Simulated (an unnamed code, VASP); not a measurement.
# GaN ((8,0) GaN nanotube): VASP beside the unnamed code

Wanted: the spread between two codes on one cell, functional and k mesh. Of the first pair: The structure shown is the start of the unnamed-code relaxation below; VASP solves that cell, so the two are compared at the walk's first step.

Main program and level: unnamed code; plane waves, with VASP 6.6.1 beside it; PBE.

**1. The structure**

The cell holds 32 atoms: 16 Ga and 16 N. Its edges and angles: a = 14.960 Å, b = 14.960 Å, c = 5.550 Å, α = 90.0°, β = 90.0°, γ = 90.0°. Vacuum lies along a and b. The structure's axis is c.

Coordinates:

```xyz
32
Lattice="14.9600 0.0000 0.0000 0.0000 14.9600 0.0000 0.0000 0.0000 5.5500" Properties=species:S:1:pos:R:3
Ga    3.4000    7.4798    0.0000
Ga    4.5950   10.3647    0.0000
Ga    4.5950    4.5950    0.0000
Ga    7.4798   11.5597    0.0000
Ga    7.4798    3.4000    0.0000
Ga   10.3647   10.3647    0.0000
Ga   10.3647    4.5950    0.0000
Ga   11.5597    7.4798    0.0000
Ga    3.7106    9.0411    2.7750
Ga    3.7106    5.9185    2.7750
Ga    5.9185   11.2491    2.7750
Ga    5.9185    3.7106    2.7750
Ga    9.0411   11.2491    2.7750
Ga    9.0411    3.7106    2.7750
Ga   11.2491    9.0411    2.7750
Ga   11.2491    5.9185    2.7750
N     3.4000    7.4798    1.8500
N     4.5950   10.3647    1.8500
N     4.5950    4.5950    1.8500
N     7.4798   11.5597    1.8500
N     7.4798    3.4000    1.8500
N    10.3647   10.3647    1.8500
N    10.3647    4.5950    1.8500
N    11.5597    7.4798    1.8500
N     3.7106    9.0411    4.6250
N     3.7106    5.9185    4.6250
N     5.9185   11.2491    4.6250
N     5.9185    3.7106    4.6250
N     9.0411   11.2491    4.6250
N     9.0411    3.7106    4.6250
N    11.2491    9.0411    4.6250
N    11.2491    5.9185    4.6250
```

**2. The unnamed code: relaxation, PBE**

The unnamed code runs on its default PAW (the set named soft_2) files.

The two programs are compared at the cell with which this relaxation starts, whose forces are those of its first step.

Contents of input.yaml:

```yaml
crystal:
  lattice:
    - [14.96, 0.0, 0.0]
    - [0.0, 14.96, 0.0]
    - [0.0, 0.0, 5.55]
  atoms:
    - { symbol: Ga, position: [0.227272727, 0.499988892, 0.0] }
    - { symbol: Ga, position: [0.307149443, 0.692828342, 0.0] }
    - { symbol: Ga, position: [0.307149443, 0.307149443, 0.0] }
    - { symbol: Ga, position: [0.499988892, 0.772705057, 0.0] }
    - { symbol: Ga, position: [0.499988892, 0.227272727, 0.0] }
    - { symbol: Ga, position: [0.692828342, 0.692828342, 0.0] }
    - { symbol: Ga, position: [0.692828342, 0.307149443, 0.0] }
    - { symbol: Ga, position: [0.772705057, 0.499988892, 0.0] }
    - { symbol: "N", position: [0.227272727, 0.499988892, 0.333333333] }
    - { symbol: "N", position: [0.307149443, 0.692828342, 0.333333333] }
    - { symbol: "N", position: [0.307149443, 0.307149443, 0.333333333] }
    - { symbol: "N", position: [0.499988892, 0.772705057, 0.333333333] }
    - { symbol: "N", position: [0.499988892, 0.227272727, 0.333333333] }
    - { symbol: "N", position: [0.692828342, 0.692828342, 0.333333333] }
    - { symbol: "N", position: [0.692828342, 0.307149443, 0.333333333] }
    - { symbol: "N", position: [0.772705057, 0.499988892, 0.333333333] }
    - { symbol: Ga, position: [0.248032009, 0.60435285, 0.5] }
    - { symbol: Ga, position: [0.248032009, 0.395624934, 0.5] }
    - { symbol: Ga, position: [0.395624934, 0.751945775, 0.5] }
    - { symbol: Ga, position: [0.395624934, 0.248032009, 0.5] }
    - { symbol: Ga, position: [0.60435285, 0.751945775, 0.5] }
    - { symbol: Ga, position: [0.60435285, 0.248032009, 0.5] }
    - { symbol: Ga, position: [0.751945775, 0.60435285, 0.5] }
    - { symbol: Ga, position: [0.751945775, 0.395624934, 0.5] }
    - { symbol: "N", position: [0.248032009, 0.60435285, 0.833333333] }
    - { symbol: "N", position: [0.248032009, 0.395624934, 0.833333333] }
    - { symbol: "N", position: [0.395624934, 0.751945775, 0.833333333] }
    - { symbol: "N", position: [0.395624934, 0.248032009, 0.833333333] }
    - { symbol: "N", position: [0.60435285, 0.751945775, 0.833333333] }
    - { symbol: "N", position: [0.60435285, 0.248032009, 0.833333333] }
    - { symbol: "N", position: [0.751945775, 0.60435285, 0.833333333] }
    - { symbol: "N", position: [0.751945775, 0.395624934, 0.833333333] }
kpoints:
  mp_grid: { grid: [1, 1, 15] }
scf:
  occupations: { method: fermi_dirac, width: 0.05 }
hamiltonian:
  xc: pbe
relax:
  cell: { fix: [a, b, alpha, beta, gamma] }
  max_steps: 45
  f_tol: 0.03
```

Command:

```
dft run input.yaml --threads 4 --pin off --max-ram 16384MiB --backend cpu --events-out ev --progress --plain --runs-dir out
```

Numbers of over 12 decimals in the logs are rounded to 6 here.

What it wrote:

```text
Engine: dft, aarch64-unknown-linux-gnu
Pseudopotentials: kind: paw
Pseudopotential: Ga, paw, valence charge 13, recommended cutoff 420 eV (normal), Ga.paw
Pseudopotential: N, paw, valence charge 5, recommended cutoff 420 eV (normal), N.paw
Functional definition: PBE
  parameter kappa = 0.804
  parameter beta = 0.066725
  exchange = pbe_x(kappa = kappa, mu = beta*pi^2/3)
  correlation = pbe_c(beta = beta)
Crystal: 32 atoms, lattice volume = 1242.099 Å³
Basis set: ecut = 420 eV, 24247 PW (Γ), exchange–correlation on 200×200×80 points (8 copies of the dense FFT grid, shifted against one another)
Bands: 176, of which v1, the nominal top of the filled ones, is band 144 counted from 1 (143 counted from 0)
Symmetry: 8 space group operations
Space group: P4mm (ITA 99), of the structure as read, at distance tolerance 1.1e-4 Å
k-points: 8 of 15 (time reversal used)
Non-local potential: Ga, projectors of the file, l = 0: 2, l = 1: 2, l = 2: 3, l = 3: 1
Non-local potential: N, projectors of the file, l = 0: 2, l = 1: 2, l = 2: 1
PAW form: soft (Blöchl's): semilocal exchange-correlation on the pseudo side does not see the compensation charge
PAW one-centre angular grid: Ga, 590 points (default); XC on 64 Gauss nodes
PAW one-centre angular grid: N, 110 points (default); XC on 64 Gauss nodes
Initial density: superposition of atomic densities (neutral atoms: chi_scale 0, normalization atom), corrected by the library's trained network
Initial wavefunctions: pseudopotential atomic-orbital guess
Functional: x = pbe(κ = 0.804, μ = 0.219515), c = pbe(β = 0.066725)
SCF iter   1: F=—  HF=-66672.625833 eV  |F-HF|=—  |Δ(HF+E_count)|=         —  Δρ=1.87e-3  dr2=2.94e-2  ethr=1.77e-3  ⟨swp⟩=6.0  Hψ=5927  notcnv=0  defer=45
preconditioner: auto → Resta (q_TF=auto, 2.138 Å⁻¹)  ε∞=2.5  [insulator: Δε(μ)=1.828 eV  Ē_g=14.759 eV  σ=0.050 eV  W_gap=1.00  n_scr=202 (ndim 8)  ℏωp=17.9 eV  f_vac=0.592  D(μ)=0.00/eV (n_scr^D=0)  ε∞_Penn≈2.5  vacuum switching on, ρ_ref=1.6e-2 e/Å³]
SCF iter   2: F=—  HF=-66672.645976 eV  |F-HF|=—  |Δ(HF+E_count)|=   2.01e-2  Δρ=8.20e-4  dr2=4.50e-3  ethr=1.02e-5  ⟨swp⟩=2.0  Hψ=2053  notcnv=0  defer=212
SCF iter   3: F=—  HF=-66672.654855 eV  |F-HF|=—  |Δ(HF+E_count)|=   8.88e-3  Δρ=3.81e-4  dr2=1.09e-3  ethr=1.56e-6  ⟨swp⟩=2.0  Hψ=1614  notcnv=0  defer=212
SCF iter   4: F=—  HF=-66672.656972 eV  |F-HF|=—  |Δ(HF+E_count)|=   2.12e-3  Δρ=6.95e-5  dr2=4.23e-5  ethr=3.78e-7  ⟨swp⟩=2.0  Hψ=2381  notcnv=0  defer=212
SCF iter   5: F=—  HF=-66672.656284 eV  |F-HF|=—  |Δ(HF+E_count)|=   6.88e-4  Δρ=2.58e-5  dr2=6.41e-6  ethr=1.47e-8  ⟨swp⟩=2.0  Hψ=2348  notcnv=0  defer=212
SCF iter   6: F=—  HF=-66672.656289 eV  |F-HF|=—  |Δ(HF+E_count)|=   4.68e-6  Δρ=8.59e-6  dr2=8.85e-7  ethr=2.23e-9  ⟨swp⟩=2.0  Hψ=2348  notcnv=0  defer=212
SCF iter   7: F=—  HF=-66672.656290 eV  |F-HF|=—  |Δ(HF+E_count)|=   1.02e-6  Δρ=4.84e-6  dr2=3.49e-7  ethr=3.07e-10  ⟨swp⟩=2.0  Hψ=2348  notcnv=0  defer=212
SCF iter   8: F=-66672.656290 eV  HF=-66672.656290 eV  |F-HF|=1.89e-8  |Δ(HF+E_count)|=   4.48e-8  Δρ=1.21e-6  dr2=1.15e-8  ethr=3.47e-11  ⟨swp⟩=2.8  Hψ=4266  notcnv=0
SCF 1 converged in 8 iterations: F = -66672.656290 eV  dr2 = 1.15e-8
  greatest PAW one-centre occupation: 0.996 electrons in one spin orbital (limit 2), on the Ga atom at site 19 (counted from 0), in its partial waves of l = 2
relax step   1: F+E_penalty+E_count = -66672.65628996 eV  Δ(F+E_penalty+E_count) = +0.000e0 eV  max|allowed force component| = 6.371e-1 eV/Å  Δτ_max = 0.0000 Å  P = +1.190 GPa  Ω = 1242.099 Å³  fix = [a, b, alpha, beta, gamma]  reactions: a +1.401, b +1.401 GPa  (8 SCF iters, dr2 threshold 1.00e-7 eV, accepted)
[...]
relax step   4: F+E_penalty+E_count = -66673.36539107 eV  Δ(F+E_penalty+E_count) = -1.413e-3 eV  max|allowed force component| = 5.492e-3 eV/Å  Δτ_max = 0.0062 Å  P = +0.014 GPa  Ω = 1237.143 Å³  energy of the carried Pulay correction = +4.382e-3 eV  fix = [a, b, alpha, beta, gamma]  reactions: a +0.009, b +0.009 GPa  (7 SCF iters, dr2 threshold 2.62e-8 eV, accepted)
[...]
relax step   5: F+E_penalty+E_count = -66673.36136645 eV  Δ(F+E_penalty+E_count) = +4.025e-3 eV  max|allowed force component| = 5.524e-3 eV/Å  Δτ_max = 0.0000 Å  P = +0.010 GPa  Ω = 1237.143 Å³  fix = [a, b, alpha, beta, gamma]  reactions: a +0.011, b +0.011 GPa  stress off target by 7.36e-3 GPa on what of the cell is left free  SCF on the basis re-selected at this cell (its energy is not comparable with the rows above)  (5 SCF iters)
basis re-selected at this cell: Δ(F+E_penalty+E_count) = +4.025e-3 eV, ΔP = -0.005 GPa vs the last step (what re-selecting the basis moved, of the pressure what is left beyond the Pulay correction that the steps carried, after the strain that the cell walked since its last selection, with what the two solves' SCF thresholds leave and, on support functions, any second-order correction that the steps lacked; it is no m [...]
SCF converged after 5 iterations
Free energy (F): -66673.361366 eV
Harris-Foulkes:  -66673.361366 eV  (|F-HF|=0.00e0)
Internal energy: -66673.361366 eV  (E = F + TS)
E sigma→0 (E₀):  -66673.361366 eV
Fermi energy:    -0.057628 eV
--- Per-component energies (eV) ---
  E_band       = -3107.340331
  E_kinetic    = 3908.585479
  E_local      = -99306.247134  (includes V_loc(G=0)·N_el)
  E_nonlocal   = 7566.367771
  E_hartree    = 46892.946753
  E_xc         = -2043.165641
  E_vxc        = -2118.820373  (∫ρ·V_xc dr)
  E_paw        = -33893.072117  (= ΣΔE_a)
  E_vpaw       = -6943.118081  (= ΣTr[D̂ρ^β])
  E_aug_tail   = -0.000509  (compensation charges beyond the density's cutoff)
  E_ewald      = 10201.224033
  E_smearing   = -0.000000  (= −TS)
  E_closure    = -0.000000  (closes the sum)
  Σ components = -66673.361366   (vs F -66673.361366, Δ=0.00e0)
--- Forces (eV/Å), atoms counted from 1 ---
  atom   1  Ga    -0.00552405    -0.00000000    -0.00357766
  atom   2  Ga    -0.00402366     0.00402366    -0.00360802
  atom   3  Ga    -0.00402366    -0.00402366    -0.00360802
  atom   4  Ga    -0.00000000     0.00552405    -0.00357766
  atom   5  Ga    -0.00000000    -0.00552405    -0.00357766
  atom   6  Ga     0.00402366     0.00402366    -0.00360802
  atom   7  Ga     0.00402366    -0.00402366    -0.00360802
  atom   8  Ga     0.00552405     0.00000000    -0.00357766
  atom   9  N      0.00300251     0.00000000     0.00361196
  atom  10  N      0.00206154    -0.00206154     0.00355868
  atom  11  N      0.00206154     0.00206154     0.00355868
  atom  12  N      0.00000000    -0.00300251     0.00361196
  atom  13  N      0.00000000     0.00300251     0.00361196
  atom  14  N     -0.00206154    -0.00206154     0.00355868
  atom  15  N     -0.00206154     0.00206154     0.00355868
  atom  16  N     -0.00300251    -0.00000000     0.00361196
  atom  17  Ga    -0.00517113     0.00207668    -0.00358809
  atom  18  Ga    -0.00517113    -0.00207668    -0.00358809
  atom  19  Ga    -0.00207668     0.00517113    -0.00358809
  atom  20  Ga    -0.00207668    -0.00517113    -0.00358809
  atom  21  Ga     0.00207668     0.00517113    -0.00358809
  atom  22  Ga     0.00207668    -0.00517113    -0.00358809
  atom  23  Ga     0.00517113     0.00207668    -0.00358809
  atom  24  Ga     0.00517113    -0.00207668    -0.00358809
  atom  25  N      0.00274143    -0.00114168     0.00359567
  atom  26  N      0.00274143     0.00114168     0.00359567
  atom  27  N      0.00114168    -0.00274143     0.00359567
  atom  28  N      0.00114168     0.00274143     0.00359567
  atom  29  N     -0.00114168    -0.00274143     0.00359567
  atom  30  N     -0.00114168     0.00274143     0.00359567
  atom  31  N     -0.00274143    -0.00114168     0.00359567
  atom  32  N     -0.00274143     0.00114168     0.00359567
  max |Σ_I F_I| component: 4.29e-7 eV/Å
--- Stress (GPa, compression-positive) ---
        0.010576      -0.000000       0.000000
       -0.000000       0.010576      -0.000000
        0.000000      -0.000000       0.007362
  P = ⅓ Tr σ = 0.0095 GPa (0.095 kbar)
--- Relaxed structure (4 steps of the walk, 4 accepted, 1 SCFs on fresh bases) ---
  F+E_penalty+E_count = -66673.36136645 eV   max|allowed force component| = 5.524e-3 eV/Å   (the final SCF, on the basis selected at the relaxed cell)
  cell:  # Å, volume = 1237.1427 Å³
    - [14.96, 0.0, 0]
    - [0.0, 14.96, 0.0]
    - [0, 0.0, 5.527855]
  atoms:
    - { symbol: Ga, position: [0.226774, 0.499989, -0.000931522] }
    - { symbol: Ga, position: [0.306776, 0.693202, -0.000924507] }
    - { symbol: Ga, position: [0.306776, 0.306776, -0.000924507] }
    - { symbol: Ga, position: [0.499989, 0.773204, -0.000931522] }
    - { symbol: Ga, position: [0.499989, 0.226774, -0.000931522] }
    - { symbol: Ga, position: [0.693202, 0.693202, -0.000924507] }
    - { symbol: Ga, position: [0.693202, 0.306776, -0.000924507] }
    - { symbol: Ga, position: [0.773204, 0.499989, -0.000931522] }
    - { symbol: N, position: [0.217597, 0.499989, 0.334255] }
    - { symbol: N, position: [0.300266, 0.699712, 0.334267] }
    - { symbol: N, position: [0.300266, 0.300266, 0.334267] }
    - { symbol: N, position: [0.499989, 0.782380, 0.334255] }
    - { symbol: N, position: [0.499989, 0.217597, 0.334255] }
    - { symbol: N, position: [0.699712, 0.699712, 0.334267] }
    - { symbol: N, position: [0.699712, 0.300266, 0.334267] }
    - { symbol: N, position: [0.782380, 0.499989, 0.334255] }
    - { symbol: Ga, position: [0.247555, 0.604556, 0.499071] }
    - { symbol: Ga, position: [0.247555, 0.395421, 0.499071] }
    - { symbol: Ga, position: [0.395421, 0.752423, 0.499071] }
    - { symbol: Ga, position: [0.395421, 0.247555, 0.499071] }
    - { symbol: Ga, position: [0.604556, 0.752423, 0.499071] }
    - { symbol: Ga, position: [0.604556, 0.247555, 0.499071] }
    - { symbol: Ga, position: [0.752423, 0.604556, 0.499071] }
    - { symbol: Ga, position: [0.752423, 0.395421, 0.499071] }
    - { symbol: N, position: [0.239062, 0.608070, 0.834262] }
    - { symbol: N, position: [0.239062, 0.391908, 0.834262] }
    - { symbol: N, position: [0.391908, 0.760916, 0.834262] }
    - { symbol: N, position: [0.391908, 0.239062, 0.834262] }
    - { symbol: N, position: [0.608070, 0.760916, 0.834262] }
    - { symbol: N, position: [0.608070, 0.239062, 0.834262] }
    - { symbol: N, position: [0.760916, 0.608070, 0.834262] }
    - { symbol: N, position: [0.760916, 0.391908, 0.834262] }
```

Run time: 4.4 min. Hardware: 4 threads of Arm Neoverse V1, shared host; peak memory 4.1 GiB.

**3. VASP: single point, PBE, start cell, pair 1**

The same cell, functional, mesh and smearing now go to VASP, with its own data sets.

Lines of VASP's logs that name or quote its potential files are left out.

Contents of INCAR:

```
SYSTEM = GaN
PREC = Accurate
ENCUT = 520
EDIFF = 1E-06
NELM = 120
ISMEAR = -1
SIGMA = 0.05
LREAL = Auto
ALGO = Normal
GGA = PE
NBANDS = 168
LORBIT = 11
LWAVE = .FALSE.
LCHARG = .FALSE.
ISIF = 2
LASPH = .TRUE.
GGA_COMPAT = .FALSE.
EFERMI = MIDGAP
KPAR = 4
```

Contents of POSCAR:

```
GaN
1.0
   14.9600000000      0.0000000000      0.0000000000
    0.0000000000     14.9600000000      0.0000000000
    0.0000000000      0.0000000000      5.5500000000
Ga N
16 16
Direct
    0.2272727273      0.4999889037      0.0000000000
    0.3071494652      0.6928283422      0.0000000000
    0.3071494652      0.3071494652      0.0000000000
    0.4999889037      0.7727050802      0.0000000000
    0.4999889037      0.2272727273      0.0000000000
    0.6928283422      0.6928283422      0.0000000000
    0.6928283422      0.3071494652      0.0000000000
    0.7727050802      0.4999889037      0.0000000000
    0.2480320187      0.6043528743      0.5000000000
    0.2480320187      0.3956249332      0.5000000000
    0.3956249332      0.7519457888      0.5000000000
    0.3956249332      0.2480320187      0.5000000000
    0.6043528743      0.7519457888      0.5000000000
    0.6043528743      0.2480320187      0.5000000000
    0.7519457888      0.6043528743      0.5000000000
    0.7519457888      0.3956249332      0.5000000000
    0.2272727273      0.4999889037      0.3333333333
    0.3071494652      0.6928283422      0.3333333333
    0.3071494652      0.3071494652      0.3333333333
    0.4999889037      0.7727050802      0.3333333333
    0.4999889037      0.2272727273      0.3333333333
    0.6928283422      0.6928283422      0.3333333333
    0.6928283422      0.3071494652      0.3333333333
    0.7727050802      0.4999889037      0.3333333333
    0.2480320187      0.6043528743      0.8333333333
    0.2480320187      0.3956249332      0.8333333333
    0.3956249332      0.7519457888      0.8333333333
    0.3956249332      0.2480320187      0.8333333333
    0.6043528743      0.7519457888      0.8333333333
    0.6043528743      0.2480320187      0.8333333333
    0.7519457888      0.6043528743      0.8333333333
    0.7519457888      0.3956249332      0.8333333333
```

Contents of KPOINTS:

```
Automatic mesh
0
Gamma
1 1 15
0 0 0
```

PAW data sets: Ga_d and N (PBE family, release 64).

Command:

```
mpirun -np 4 vasp_std
```

What it wrote:

```text
[banner, memory and clock lines left out]
running    4 mpi-ranks, on    1 nodes
[...]
LDA part: xc-table for (Slater+PW92), standard interpolation
 POSCAR, INCAR and KPOINTS ok, starting setup
[...]
entering main loop
       N       E                     dE             d eps       ncg     rms          rms(c)
DAV:   1     0.365964803076E+04    0.36596E+04   -0.12375E+05  2800   0.202E+03
DAV:   2     0.710934164043E+03   -0.29487E+04   -0.28690E+04  3056   0.549E+02
DAV:   3    -0.832644859039E+02   -0.79420E+03   -0.75922E+03  3536   0.233E+02
DAV:   4    -0.218133648175E+03   -0.13487E+03   -0.13270E+03  3536   0.855E+01
[...]
DAV:  22    -0.180642912082E+03   -0.15700E-05   -0.32081E-05  3784   0.114E-01    0.752E-03
DAV:  23    -0.180642915300E+03   -0.32181E-05   -0.17643E-05  3080   0.212E-02    0.363E-03
DAV:  24    -0.180642914918E+03    0.38239E-06   -0.17902E-06  1984   0.115E-02
   1 F= -.18064291E+03 E0= -.18064291E+03  d E =-.708148E-08
```

OUTCAR, selected parts (step 3):

```text
  Total       10.0484023     10.0484023      4.6769736      0.0000000     -0.0000000      0.0000000
  in kB       12.9613855     12.9613855      6.0328056      0.0000000     -0.0000000      0.0000000
  external PRESSURE =      10.6518588 kB  Pullay stress =       0.0000000 kB

 POSITION                                       TOTAL-FORCE (eV/Angst)
 -----------------------------------------------------------------------------------
      3.40000      7.47983      0.00000         0.308265      0.000000      0.226729
      4.59496     10.36471      0.00000         0.219800     -0.219800      0.227738
      4.59496      4.59496      0.00000         0.219800      0.219800      0.227738
      7.47983     11.55967      0.00000        -0.000000     -0.308265      0.226729
      7.47983      3.40000      0.00000        -0.000000      0.308265      0.226729
     10.36471     10.36471      0.00000        -0.219800     -0.219800      0.227738
     10.36471      4.59496      0.00000        -0.219800      0.219800      0.227738
     11.55967      7.47983      0.00000        -0.308265      0.000000      0.226729
      3.71056      9.04112      2.77500         0.285898     -0.120672      0.230586
      3.71056      5.91855      2.77500         0.285898      0.120672      0.230586
      5.91855     11.24911      2.77500         0.120672     -0.285898      0.230586
      5.91855      3.71056      2.77500         0.120672      0.285898      0.230586
      9.04112     11.24911      2.77500        -0.120672     -0.285898      0.230586
      9.04112      3.71056      2.77500        -0.120672      0.285898      0.230586
[...]
-----------------------------------------------------------------------------------
    total drift:                               -0.000014     -0.000014      0.020960

  FREE ENERGIE OF THE ION-ELECTRON SYSTEM (eV)
  ---------------------------------------------------
  free  energy   TOTEN  =      -180.6429149176 eV

  energy  without entropy=     -180.6429149106  energy(sigma->0) =     -180.64291491

[... 3 further parts left out ...]
[key lines of the parts left out:]
E-fermi :  -1.1801
```

**4. Differences**

Known differences besides the potentials themselves: the cutoff is 420 eV in the unnamed code and 520 eV in VASP (PREC = Accurate, projectors in real space). Total energies have different zeros and are not compared.

Forces on 7 of the 32 atoms, those with the largest forces and the largest differences (eV/Å; atoms numbered as in POSCAR):

| atom | unnamed code x, y, z | VASP x, y, z |
| --- | --- | --- |
| N18 | -0.451, 0.451, -0.231 | -0.446, 0.446, -0.229 |
| N19 | -0.451, -0.451, -0.231 | -0.446, -0.446, -0.229 |
| N22 | 0.451, 0.451, -0.231 | 0.446, 0.446, -0.229 |
| N23 | 0.451, -0.451, -0.231 | 0.446, -0.446, -0.229 |
| N25 | -0.589, 0.244, -0.231 | -0.582, 0.241, -0.229 |
| N26 | -0.589, -0.244, -0.231 | -0.582, -0.241, -0.229 |
| N27 | -0.244, 0.589, -0.231 | -0.241, 0.582, -0.229 |

The forces differ by 4.3 meV/Å r.m.s., which is 1.4 % of the r.m.s. force of 0.316 eV/Å (both taken over all components).

**5. The unnamed code: relaxation, PBE**

This run makes the geometry at which the two programs are then compared. The cell compared in this pair holds 1237.14 Å³, against 1242.10 Å³ for the pair before.

The structure compared here is the end of the unnamed-code relaxation.

This is the run of step 2 again, met here at its other cell.

(Continued in part 2 of 2.)

[Lines on the potential files, build, host, timing and source positions are cut from VASP's logs without a mark.]

[Logs are printed without paths, hosts, clocks, repeated set-up lines and the standing remarks that a program may print on its own settings, such as how far it seeks lower states.]

[Hosts, paths, dates, database ids (printed as entryN), source tags and the programs' standing remarks are cut or masked in the printed files.]

[VASP runs that did not converge can be left out without a line of their own.]
